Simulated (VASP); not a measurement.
Input:

```xyz
2
Lattice="0.0000 2.1887 2.1887 2.1887 0.0000 2.1887 2.1887 2.1887 0.0000" Properties=species:S:1:pos:R:3 pbc="T T T"
Nb     0.0000     2.1887     2.1887
N      2.1887     2.1887     2.1887
```

The numbers are results of PBEsol GGA, VASP's PBE PAW potentials (set 64) (plane waves; VASP), not measurements. Numerical set-up: 600 eV cut-off, 14×14×14 Γ-centred mesh, first-order Methfessel-Paxton smearing of 0.10 eV, potentials Nb_sv N.

Each row applies one change to this cell, which was relaxed at other settings and keeps the small stress of the first row; at a fixed cut-off the stress holds a Pulay part, so it need not integrate to ΔE exactly. Stress is in GPa, positive when the cell is compressed.

```json
[
 {"change": "none", "ΔE (meV/atom)": "0.0", "σxx": "0.02", "σyy": "0.02", "σzz": "0.02", "largest shear component, with its sign (GPa)": "0.00"},
 {"change": "uniaxial strain of -3.0 % along z", "ΔE (meV/atom)": "23.6", "σxx": "4.58", "σyy": "4.58", "σzz": "25.90", "largest shear component, with its sign (GPa)": "0.00"},
 {"change": "isotropic strain of -2.0 %", "ΔE (meV/atom)": "43.6", "σxx": "23.21", "σyy": "23.21", "σzz": "23.21", "largest shear component, with its sign (GPa)": "0.00"},
 {"change": "biaxial strain of -3.0 % in the xz plane", "ΔE (meV/atom)": "57.1", "σxx": "31.28", "σyy": "9.84", "σzz": "31.28", "largest shear component, with its sign (GPa)": "0.00"},
 {"change": "uniaxial strain of +0.5 % along y", "ΔE (meV/atom)": "0.4", "σxx": "-0.88", "σyy": "-3.07", "σzz": "-0.88", "largest shear component, with its sign (GPa)": "0.00"}
]
```

Failed runs are left out, and for metals the shear rows, which the mesh's noise covers.

The compound is NbN in the rock salt structure, the cubic δ form, which competes with hexagonal ones. VASP warned that the highest band is occupied, so more bands are needed.
